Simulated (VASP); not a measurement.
Method: PBEsol GGA, VASP's PBE PAW potentials (set 64) (plane waves; VASP).

The input files of a VASP run:

INCAR:
```
! general
SYSTEM  = InN
PREC    = Accurate
ENCUT   = 520   ! plane-wave cut-off (eV)
LREAL   = F
LASPH   = T

! electronic loop
EDIFF   = 1E-6   ! SCF stop (eV)
NELM    = 100   ! most electronic steps
ALGO    = Normal
LMAXMIX = 4

! smearing
ISMEAR  = 1   ! Methfessel-Paxton
SIGMA   = 0.1   ! width (eV)

! functional
GGA     = PS   ! PBEsol

! ions
IBRION  = 2   ! conjugate gradients
NSW     = 60   ! most ionic steps
ISIF    = 3   ! ions, shape and volume
EDIFFG  = -0.01

! output
LWAVE   = F
LCHARG  = F
```

File KPOINTS:
```
Automatic mesh
0
Gamma
11 11 11
0 0 0
```

**POSCAR**
```
InN
1.0
  0.0000000000   2.4947565978   2.4947565978
  2.4947565978   0.0000000000   2.4947565978
  2.4947565978   2.4947565978   0.0000000000
In N
1 1
direct
  0.0000000000   0.0000000000   0.0000000000
  0.2500000000   0.2500000000   0.2500000000
```

POTCAR, in this order: In_d N (PBE.64 set). Program: vasp_std.

**Question.** What will the output report for the number of irreducible k-points (NKPTS), largest plane-wave count, number of space-group operations, FFT grid (NGX, NGY, NGZ)?

**Answer.** 
number of irreducible k-points (NKPTS): 56
largest plane-wave count: 869
number of space-group operations: 24
FFT grid (NGX, NGY, NGZ): 28 × 28 × 28

The structure was generated: InN was put into the zinc blende type (F-43m), which need not be its known phase. It was relaxed first. The start is the result of an earlier pass.
